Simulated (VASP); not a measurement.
Here is the system:

```yaml
crystal:
  lattice:
    - [4.68221, 0.00000, 0.00000]
    - [0.00000, 4.68221, 0.00000]
    - [0.00000, 0.00000, 4.68221]
  atoms:
    - { symbol: Si, position: [0.15798, 0.34202, 0.65798] }
    - { symbol: Si, position: [0.34202, 0.65798, 0.15798] }
    - { symbol: Si, position: [0.65798, 0.15798, 0.34202] }
    - { symbol: Si, position: [0.84202, 0.84202, 0.84202] }
    - { symbol: Rh, position: [0.84680, 0.65320, 0.34680] }
    - { symbol: Rh, position: [0.65320, 0.34680, 0.84680] }
    - { symbol: Rh, position: [0.34680, 0.84680, 0.65320] }
    - { symbol: Rh, position: [0.15320, 0.15320, 0.15320] }
```

These are r2SCAN meta-GGA, VASP's PBE PAW potentials (set 64) (plane waves; VASP 6.6.1) values and carry that method's errors. Run with 400 eV cut-off, 7×7×7 Γ-centred mesh, tetrahedra with Blöchl corrections, potentials Si Rh_pv.

Estimate the energy per atom (σ→0), band gap (over mesh and band path) with the smallest direct gap where there is one.

| Item | Result |
|---|---|
| band gap (over mesh and band path) | none (metal, semimetal or under 0.01 eV) |
| energy per atom (σ→0) | -17.255 eV/atom |

The absolute energy has meaning only against runs of the same code, potentials and settings.

The structure comes from a computed database's SiRh entry (P2_13); how it stands against other phases isn't given here. It was relaxed first.
